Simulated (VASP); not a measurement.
VASP ran on this input.

### POSCAR
```
BN
1
    1.2770400000    -2.2118990000     0.0000000000
    1.2770400000     2.2118990000     0.0000000000
    0.0000000000     0.0000000000     6.7932000000
B N
2 2
Direct
  0.3333330000   0.6666670000   0.2500000000
  0.6666670000   0.3333330000   0.7500000000
  0.6666670000   0.3333330000   0.2500000000
  0.3333330000   0.6666670000   0.7500000000
```

INCAR:
```
SYSTEM = BN
PREC = Accurate
ENCUT = 520
EDIFF = 1E-6
NELM = 100
ALGO = Normal
LREAL = .FALSE.
LASPH = .TRUE.
ISMEAR = 0
SIGMA = 0.05
GGA = PE
LWAVE = .FALSE.
LCHARG = .FALSE.
ISIF = 2
```

KPOINTS:
```
Automatic mesh
0
Monkhorst-Pack
8 7 1
0 0 0
```

POTCAR, in this order: B N (PBE.64 set). Program: vasp_std.

Output of the run:

**standard output**
```
 POSCAR found type information on POSCAR B N
 POSCAR found :  2 types and       4 ions
 Reading from existing POTCAR
 Reading from existing POTCAR
 LDA part: xc-table for (Slater+PW92), standard interpolation

 -----------------------------------------------------------------------------
|                                                                             |
|           W    W    AA    RRRRR   N    N  II  N    N   GGGG   !!!           |
|           W    W   A  A   R    R  NN   N  II  NN   N  G    G  !!!           |
|           W    W  A    A  R    R  N N  N  II  N N  N  G       !!!           |
|           W WW W  AAAAAA  RRRRR   N  N N  II  N  N N  G  GGG   !            |
|           WW  WW  A    A  R   R   N   NN  II  N   NN  G    G                |
|           W    W  A    A  R    R  N    N  II  N    N   GGGG   !!!           |
|                                                                             |
|     Your reciprocal lattice and k-lattice belong to different lattice       |
|     classes:                                                                |
|                                                                             |
|        The reciprocal lattice is hexagonal,                                 |
|        whereas your k-lattice is simple monoclinic.                         |
|                                                                             |
|     Results are often still useful ...                                      |
|                                                                             |
 -----------------------------------------------------------------------------

 POSCAR, INCAR and KPOINTS ok, starting setup
 WAVECAR not read
 entering main loop
       N       E                     dE             d eps       ncg     rms          rms(c)
DAV:   1     0.639138112546E+02    0.63914E+02   -0.82443E+03   672   0.122E+03
DAV:   2    -0.337348827934E+02   -0.97649E+02   -0.87982E+02   956   0.263E+02
DAV:   3    -0.382297951262E+02   -0.44949E+01   -0.44677E+01   864   0.601E+01
DAV:   4    -0.382825987341E+02   -0.52804E-01   -0.52773E-01   812   0.702E+00
DAV:   5    -0.382835309036E+02   -0.93217E-03   -0.93178E-03   872   0.901E-01    0.108E+01
DAV:   6    -0.353300187715E+02    0.29535E+01   -0.80888E+00   772   0.229E+01    0.481E+00
DAV:   7    -0.350970445242E+02    0.23297E+00   -0.40056E-01   816   0.566E+00    0.302E+00
DAV:   8    -0.350255784573E+02    0.71466E-01   -0.27673E-01   808   0.396E+00    0.383E-01
DAV:   9    -0.350230657883E+02    0.25127E-02   -0.10216E-02   816   0.898E-01    0.173E-01
DAV:  10    -0.350241563770E+02   -0.10906E-02   -0.14243E-03   804   0.323E-01    0.401E-02
DAV:  11    -0.350242691314E+02   -0.11275E-03   -0.25410E-04   864   0.139E-01    0.297E-02
DAV:  12    -0.350242611349E+02    0.79964E-05   -0.59225E-05   788   0.681E-02    0.456E-03
DAV:  13    -0.350242615023E+02   -0.36738E-06   -0.22182E-06   812   0.140E-02
   1 F= -.35024262E+02 E0= -.35024262E+02  d E =-.787134E-13
```

### OUTCAR
```
------------------------ aborting loop because EDIFF is reached ----------------------------------------
  FORCE on cell =-STRESS in cart. coord.  units (eV):
  Direction    XX          YY          ZZ          XY          YZ          ZX
  --------------------------------------------------------------------------------------
  Total       -3.7993167     -3.7993195      1.0281160      0.0000000      0.0000000      0.0000000
  in kB     -158.6141338   -158.6142538     42.9218592      0.0000000      0.0000000      0.0000000
  external PRESSURE =     -91.4355095 kB  Pullay stress =       0.0000000 kB
  volume of cell :       38.38
      direct lattice vectors                 reciprocal lattice vectors
     1.277040000 -2.211899000  0.000000000     0.391530414 -0.226050104  0.000000000
     1.277040000  2.211899000  0.000000000     0.391530414  0.226050104  0.000000000
     0.000000000  0.000000000  6.793200000     0.000000000  0.000000000  0.147206030
  FREE ENERGIE OF THE ION-ELECTRON SYSTEM (eV)
  ---------------------------------------------------
  free  energy   TOTEN  =       -35.0242615023 eV

  energy  without entropy=      -35.0242615023  energy(sigma->0) =      -35.02426150
```
(Selected blocks of OUTCAR.)

### Question
Read input and log: which fault does this run have?
(A) LSORBIT needs the non-collinear program vasp_ncl
(B) the mesh has unequal divisions along equivalent axes and breaks the lattice's symmetry
(C) the tetrahedron method needs a mesh, and KPOINTS holds a single point
(D) MAGMOM holds more values than there are atoms

### Answer
B, the mesh has unequal divisions along equivalent axes and breaks the lattice's symmetry. The run ends without an error. Against the sound run, the energy per atom (σ→0) increases by 0.021 eV/atom; the pressure goes up by 0.72 GPa. These shifts don't come from the unequal divisions alone: the faulty mesh also has one division along c instead of three, and isn't centred on Γ.

To mend it, correct KPOINTS.
**KPOINTS**
```
Automatic mesh
0
Gamma
8 8 3
0 0 0
```
The mended run (PBE GGA, plane waves, VASP's PBE PAW potentials (set 64)) converges, and its OSZICAR ends with
```
   1 F= -.35107644E+02 E0= -.35107644E+02  d E =-.255816E-13
```

The compound is BN in the hex structure. The cell was not relaxed at this level.
